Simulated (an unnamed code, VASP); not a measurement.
**Cd4HgP6I2 (a cell with a defect): VASP beside the unnamed code**

```
Cd P I Hg
1.0
     4.21573    4.73707    0.00029
     4.18278   -4.70798    0.01312
     1.29138    0.01469   -7.44922
Cd P I Hg
4 6 2 1
Direct
  0.13892 0.86691 0.99742
  0.85420 0.14022 0.49872
  0.64796 0.35729 0.93574
  0.35564 0.63939 0.43365
  0.18657 0.09957 0.67266
  0.11616 0.19442 0.16921
  0.03430 0.45191 0.95590
  0.44415 0.03112 0.45911
  0.42523 0.34950 0.23917
  0.34443 0.43294 0.73868
  0.59849 0.85962 0.94012
  0.86465 0.61126 0.44636
  0.81516 0.35456 0.21572
```

The cell was built by a generator and needn't be a form met in nature.

Alike in both runs: task single point; functional PBE; k mesh 3 × 3 × 3; no spin polarisation.

```csv
,VASP,unnamed code
version,VASP 6.6.1,unnamed code
potentials or method,"VASP PAW PBE potentials, release 64 (Cd, P, I, Hg)",PAW plane waves
plane-wave cutoff (eV),520,420
occupations,"fermi-dirac, width 0.1 eV",fermi-dirac
valence electrons in the cell,104,164
```

```tsv
	VASP	unnamed code	unnamed code less VASP
pressure (GPa)	12.7	12.3	-0.46
largest component of the traceless stress (GPa)	4.47	4.31	-0.163
rms of the force components (eV/Å)	1.807	1.754	-0.0536
```

Atom by atom the forces differ by 0.061 eV/Å (rms over components). The two sets of potentials don't hold the same shells in valence.

The runs have no spin-orbit coupling, so splittings on Hg, I are missing.
